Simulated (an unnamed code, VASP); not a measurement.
# C ((9,9) graphene nanotube bundle) in two plane-wave programs, part 2 of 2

Aim: how closely do two programs agree when they are given the same cell, functional and k mesh? The structure shown is the start of the unnamed-code relaxation below; VASP solves that cell, so the two are compared at the walk's first step.

VASP 6.6.1 and the unnamed code.

So far. Step 6 (VASP: single point, PBE with D4, start cell, pair 2): The run ends at a pressure of 12.45 GPa, with forces up to 0.28 eV/Å.

### 7. Side by side

Forces on 10 of the 108 atoms, those with the largest forces and the largest differences (eV/Å; atoms numbered as in POSCAR):

| atom | unnamed code x, y, z | VASP x, y, z |
| --- | --- | --- |
| C4 | 0.188, 0.195, -0.001 | 0.203, 0.199, 0.002 |
| C33 | 0.185, -0.199, 0.004 | 0.198, -0.184, -0.001 |
| C34 | 0.265, -0.069, -0.002 | 0.274, -0.071, -0.002 |
| C40 | 0.191, 0.194, 0.000 | 0.203, 0.199, 0.002 |
| C46 | -0.072, 0.261, 0.003 | -0.076, 0.272, -0.001 |
| C54 | -0.226, -0.032, 0.002 | -0.238, -0.018, -0.005 |
| C70 | 0.265, -0.073, 0.000 | 0.274, -0.071, -0.002 |
| C76 | 0.186, 0.197, -0.003 | 0.203, 0.199, 0.002 |
| C97 | -0.123, -0.180, 0.001 | -0.147, -0.185, 0.004 |
| C106 | 0.266, -0.068, 0.000 | 0.274, -0.071, -0.002 |

The forces differ by 7.6 meV/Å r.m.s., which is 5.2 % of the r.m.s. force of 0.145 eV/Å (both taken over all components). Where the cell holds vacuum, a pressure given here is an average over it and none of the material.

### 8. The unnamed code: relaxation, PBE with D4

The two programs are compared at the cell with which this relaxation starts, whose forces are those of its first step.

The structure compared here is the start of the unnamed-code relaxation; VASP solves that cell, so the two are compared at the walk's first step.

input.yaml

```yaml
crystal:
  lattice:
    - [15.1917, -0.00286, -0.00499]
    - [-7.5983, 13.29207, 0.00622]
    - [-0.00236, 0.00205, 7.36908]
  atoms:
    - { symbol: C, position: [0.42286, 0.05254, 0.16696] }
    - { symbol: C, position: [0.44173, 0.10536, 0.00023] }
    - { symbol: C, position: [0.4618, 0.20675, 8.0e-05] }
    - { symbol: C, position: [0.46195, 0.25323, 0.16666] }
    - { symbol: C, position: [0.44237, 0.33487, 0.16649] }
    - { symbol: C, position: [0.42378, 0.36906, 0.99973] }
    - { symbol: C, position: [0.37029, 0.42298, 0.3329] }
    - { symbol: C, position: [0.33634, 0.44186, 0.16615] }
    - { symbol: C, position: [0.25504, 0.46197, 0.166] }
    - { symbol: C, position: [0.20869, 0.46211, 0.99927] }
    - { symbol: C, position: [0.10745, 0.44253, 0.99916] }
    - { symbol: C, position: [0.05465, 0.42394, 0.16578] }
    - { symbol: C, position: [0.94721, 0.37044, 0.16572] }
    - { symbol: C, position: [0.89437, 0.33648, 0.33238] }
    - { symbol: C, position: [0.79293, 0.25515, 0.33236] }
    - { symbol: C, position: [0.74645, 0.2088, 0.16571] }
    - { symbol: C, position: [0.66481, 0.10754, 0.16577] }
    - { symbol: C, position: [0.63063, 0.05475, 0.99916] }
    - { symbol: C, position: [0.57674, 0.94734, 0.99926] }
    - { symbol: C, position: [0.55788, 0.89451, 0.16599] }
    - { symbol: C, position: [0.53779, 0.79311, 0.16615] }
    - { symbol: C, position: [0.53764, 0.74663, 0.99957] }
    - { symbol: C, position: [0.55722, 0.66499, 0.99974] }
    - { symbol: C, position: [0.57581, 0.63081, 0.16651] }
    - { symbol: C, position: [0.62929, 0.57689, 0.16668] }
    - { symbol: C, position: [0.66323, 0.55799, 0.0001] }
    - { symbol: C, position: [0.74452, 0.53786, 0.00024] }
    - { symbol: C, position: [0.79087, 0.53773, 0.16697] }
    - { symbol: C, position: [0.89212, 0.5573, 0.16708] }
    - { symbol: C, position: [0.94492, 0.57593, 0.00045] }
[... 72 atom lines left out ...]
    - { symbol: C, position: [0.05236, 0.62945, 0.66718] }
    - { symbol: C, position: [0.10521, 0.6634, 0.83386] }
    - { symbol: C, position: [0.20664, 0.74473, 0.83385] }
    - { symbol: C, position: [0.25312, 0.79109, 0.0005] }
    - { symbol: C, position: [0.33478, 0.89234, 0.00045] }
    - { symbol: C, position: [0.36895, 0.94512, 0.83373] }
kpoints:
  mp_grid: { grid: [1, 1, 2] }
hamiltonian:
  xc: pbe
  dispersion: d4
scf:
  occupations: { method: gaussian, width: 0.025 }
output:
  forces: true
  eigenvalues: true
  stress: true
relax:
  f_tol: 0.05
  max_steps: 70
```

The run is started by

```console
$ dft run input.yaml --threads 4 --pin off --max-ram 8192MiB --backend cpu --events-out ev --progress --plain --runs-dir out
```

Numbers of over 12 decimals in the logs are rounded to 6 here.

Output:

```text
[...]
Crystal: 108 atoms, lattice volume = 1487.872 Å³
Basis set: ecut = 420 eV, 29133 PW (Γ), exchange–correlation on 216×216×100 points (8 copies of the dense FFT grid, shifted against one another)
Bands: 324, of which v1, the nominal top of the filled ones, is band 216 counted from 1 (215 counted from 0)
Symmetry: 1 space group operations
[...]
k-points: 2
[...]
- { symbol: C, position: [0.464470, 0.251948, 0.166654] }
    - { symbol: C, position: [0.445032, 0.333957, 0.166490] }
    - { symbol: C, position: [0.426525, 0.368450, 0.999732] }
    - { symbol: C, position: [0.373091, 0.423093, 0.332902] }
    - { symbol: C, position: [0.339314, 0.442628, 0.166149] }
    - { symbol: C, position: [0.258024, 0.463986, 0.166004] }
[...]
- { symbol: C, position: [0.206847, 0.742763, 0.833847] }
    - { symbol: C, position: [0.253461, 0.789146, 0.000497713] }
    - { symbol: C, position: [0.334852, 0.890500, 0.000437623] }
    - { symbol: C, position: [0.368973, 0.943250, 0.833724] }
```

It took 2 min on 4 threads of Arm Neoverse V1, shared host; peak memory 4.6 GiB.

### 9. VASP: single point, PBE with D4, start cell, pair 3

The same cell, functional, mesh and smearing now go to VASP, with its own data sets.

INCAR

```
SYSTEM = C
PREC = Accurate
ENCUT = 520
EDIFF = 1E-06
NELM = 120
ISMEAR = 0
SIGMA = 0.025
LREAL = Auto
ALGO = Normal
GGA = PE
IVDW = 13
NBANDS = 296
LORBIT = 11
LWAVE = .FALSE.
LCHARG = .FALSE.
ISIF = 2
LASPH = .TRUE.
GGA_COMPAT = .FALSE.
EFERMI = MIDGAP
KPAR = 2
```

POSCAR

```
C
1.0
   15.1917000000     -0.0028600000     -0.0049900000
   -7.5983000000     13.2920700000      0.0062200000
   -0.0023600000      0.0020500000      7.3690800000
C
108
Direct
    0.4228581696      0.0525363703      0.1669575152
    0.4417319688      0.1053620368      0.0002201393
    0.4618097064      0.2067551521      0.0000757779
    0.4619542912      0.2532309021      0.1666562704
    0.4423664575      0.3348668693      0.1664881555
    0.4237797190      0.3690555765      0.9997330017
    0.3702870578      0.4229785055      0.3329031764
    0.3363389942      0.4418552801      0.1661541638
    0.2550345770      0.4619625910      0.1660007150
    0.2086883919      0.4621024690      0.9992600267
    0.1074446968      0.4425327037      0.9991627533
    0.0546499560      0.4239344557      0.1657749901
    0.9472086133      0.3704378589      0.1657234165
    0.8943687534      0.3364757984      0.3323721126
    0.7929317315      0.2551548736      0.3323630176
    0.7464482940      0.2088020761      0.1657058088
    0.6648077833      0.1075436846      0.1657721818
    0.6306370243      0.0547548539      0.9991567880
    0.5767358046      0.9473380985      0.9992579990
    0.5578776168      0.8945111816      0.1659944819
    0.5377998803      0.7931180643      0.1661524135
    0.5376456385      0.7466335348      0.9995728265
    0.5572199909      0.6649925499      0.9997364132
    0.5758158222      0.6308088588      0.1665006156
    0.6292840311      0.5768809077      0.1666728087
    0.6632304626      0.5579903387      0.0000966408
    0.7445295470      0.5378679814      0.0002410518
    0.7908695232      0.5377218340      0.1669735990
    0.8921210600      0.5573116617      0.1670799076
    0.9449138590      0.5759262120      0.0004531808
[... 72 atom lines left out ...]
    0.0523589687      0.6294478865      0.6671759259
    0.1052035926      0.6634036785      0.8338614764
    0.2066377929      0.7447321288      0.8338524694
    0.2531208551      0.7910911964      0.0005042447
    0.3347792333      0.8923370508      0.0004514646
    0.3689538158      0.9451221213      0.8337299120
```

KPOINTS

```
Automatic mesh
0
Gamma
1 1 2
0 0 0
```

The projector-augmented-wave data sets are C (PBE family, release 64).

The run is started by

```console
$ mpirun -np 8 vasp_std
```

Output:

```text
[banner, memory and clock lines left out]
running    8 mpi-ranks, on    1 nodes
[...]
[... a notice as in an earlier step ...]

 LDA part: xc-table for (Slater+PW92), standard interpolation
 POSCAR, INCAR and KPOINTS ok, starting setup
[...]
entering main loop
       N       E                     dE             d eps       ncg     rms          rms(c)
DAV:   1     0.262002848081E+04    0.26200E+04   -0.20522E+05  1184   0.129E+03
DAV:   2    -0.736852190898E+03   -0.33569E+04   -0.32088E+04  1552   0.304E+02
DAV:   3    -0.104883199436E+04   -0.31198E+03   -0.30818E+03  1416   0.917E+01
DAV:   4    -0.105770125644E+04   -0.88693E+01   -0.88252E+01  1536   0.171E+01
[...]
DAV:  19    -0.989018975122E+03   -0.67870E-05   -0.22392E-07   880   0.904E-04    0.552E-04
DAV:  20    -0.989018979947E+03   -0.48249E-05   -0.18356E-07   792   0.669E-04    0.223E-04
DAV:  21    -0.989018979892E+03    0.55181E-07   -0.14715E-08   896   0.264E-04
   1 F= -.10040370E+04 E0= -.10040370E+04  d E =-.925936E-06
```

Hardware: 8 MPI ranks of Intel Xeon Platinum 8559C (Emerald Rapids), shared host.

From OUTCAR (step 9):

```text
  FREE ENERGIE OF THE ION-ELECTRON SYSTEM (eV)
  ---------------------------------------------------
  free  energy   TOTEN  =     -1004.0370165395 eV

  energy  without entropy=    -1004.0370156136  energy(sigma->0) =    -1004.03701608
```

The run ends at a pressure of 1.62 GPa, with forces up to 0.18 eV/Å.

### 10. Side by side

Forces on 10 of the 108 atoms, those with the largest forces and the largest differences (eV/Å; atoms numbered as in POSCAR):

| atom | unnamed code x, y, z | VASP x, y, z |
| --- | --- | --- |
| C8 | 0.180, 0.036, 0.000 | 0.177, 0.043, -0.002 |
| C11 | -0.178, 0.034, -0.001 | -0.174, 0.039, -0.004 |
| C26 | -0.182, -0.035, -0.002 | -0.177, -0.042, -0.001 |
| C37 | -0.003, -0.033, 0.000 | 0.003, -0.044, 0.001 |
| C44 | 0.180, 0.033, -0.005 | 0.177, 0.043, -0.002 |
| C62 | -0.174, -0.034, -0.002 | -0.177, -0.042, -0.001 |
| C80 | 0.174, 0.038, -0.002 | 0.177, 0.043, -0.002 |
| C97 | -0.002, -0.076, 0.001 | -0.013, -0.082, 0.002 |
| C98 | -0.180, -0.038, 0.000 | -0.177, -0.042, -0.001 |
| C104 | 0.065, -0.006, -0.001 | 0.077, -0.007, 0.000 |

The forces differ by 4.9 meV/Å r.m.s., which is 7.4 % of the r.m.s. force of 0.066 eV/Å (both taken over all components). Where the cell holds vacuum, a pressure given here is an average over it and none of the material.

### 11. What came out

| Quantity | Value |
| --- | --- |
| r.m.s. force difference (single point, PBE with D4, start cell, pair 1) | 5.6 meV/Å |
| r.m.s. force difference (single point, PBE with D4, start cell, pair 2) | 7.6 meV/Å |
| r.m.s. force difference (single point, PBE with D4, start cell, pair 3) | 4.9 meV/Å |

What this shows: The r.m.s. force difference is 7.6 meV/Å (single point, PBE with D4, start cell, pair 2), within the 12 meV/Å picked in this series as the mark of a large difference. 7 further pairs of this series are not shown here. Such differences can come from data sets, numerical settings and the points named under the comparisons, not from the functional's error against experiment.

[Lines on the potential files, build, host, timing and source positions are cut from VASP's logs without a mark.]

[Logs are printed without paths, hosts, clocks, repeated set-up lines and the standing remarks that a program may print on its own settings, such as how far it seeks lower states.]

[Hosts, paths, dates, database ids (printed as entryN), source tags and the programs' standing remarks are cut or masked in the printed files.]

[VASP runs that did not converge can be left out without a line of their own.]
